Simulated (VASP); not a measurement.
CsBPbCl3 (a cell with a defect): single point with PBE

CsBPbCl3 (a cell with a defect):

```xyz
6
Lattice="5.7384 -0.0014 0.0047 -0.0014 5.7454 0.0026 0.0047 0.0026 5.7497" Properties=species:S:1:pos:R:3 pbc="T T T"
Cs    5.6642    5.6940    5.7330
Pb    2.9666    2.8539    2.9202
Cl    2.8502    2.8547    0.0507
Cl    5.7064    2.8980    2.8673
Cl    2.8778    0.0210    2.9002
B     4.3822    1.1455    2.8467
```

The cell was built by a generator and needn't be a form met in nature.

```
Program             : VASP 6.6.1
Task                : single point
Functional          : PBE
Potentials or basis : VASP PAW PBE potentials, release 64 (Cs_sv, Pb_d, Cl, B)
Cutoff              : 520 eV
k mesh              : 3 × 3 × 3, shifted
Occupations         : fermi-dirac, width 0.081 eV
Spin                : collinear spin, twin_end start
Starting moments    : [0.03, 0.01, 0.02, 0.03, 0.04, 0.21] μB
```

```json
{
 "Largest force": "3.423 eV/Å",
 "Band gap on the k mesh": "none (metal or under the smearing width)",
 "Net moment": "0.74 μB per cell",
 "Site moments": "Cs +0.02; Pb +0.02; Cl +0.02, +0.03, +0.04; B +0.23 μB",
 "Valence electrons inside the program's atomic spheres": "Cs 6.62; Pb 12.20; Cl 5.18, 5.17; B 1.75"
}
```

Forces in eV/Å, atoms in the order of the input:
```
Cs   0.047 -0.043 -0.021
Pb  -0.955  0.792  0.076
Cl  -0.292  0.200 -0.040
Cl   2.340  2.498 -0.008
Cl  -2.429 -2.101  0.096
B    1.289 -1.346 -0.102
```

Levels at points of the mesh, in eV from the Fermi level:
Spin up:
| k point | band 22 | band 23 | band 24 | band 25 | band 26 | band 27 | band 28 | band 29 |
| --- | --- | --- | --- | --- | --- | --- | --- | --- |
| (0.00, 0.50, 0.00) | -4.89 | -1.35 | -0.95 | -0.38 | 1.05 | 1.64 | 1.93 | 2.25 |
Spin down:
| k point | band 21 | band 22 | band 23 | band 24 | band 25 | band 26 | band 27 | band 28 |
| --- | --- | --- | --- | --- | --- | --- | --- | --- |
| (0.00, 0.50, 0.00) | -5.30 | -4.86 | -1.13 | -0.69 | 0.36 | 1.10 | 1.69 | 1.95 |

It took 3.1 min on 1 thread of Intel(R) Xeon(R) Platinum 8559C (Emerald Rapids), on a shared host, peak memory 0.49 GiB.

Caveat: the k mesh is coarse (spacing up to 0.36 Å⁻¹), so the values aren't converged; the cell carries a net charge on a neutralising background, which shifts energy and pressure; the cell is charged against a uniform background, so pressure and absolute levels hang on convention. Spin-orbit coupling is left out, which matters for the levels of Cs, Pb.
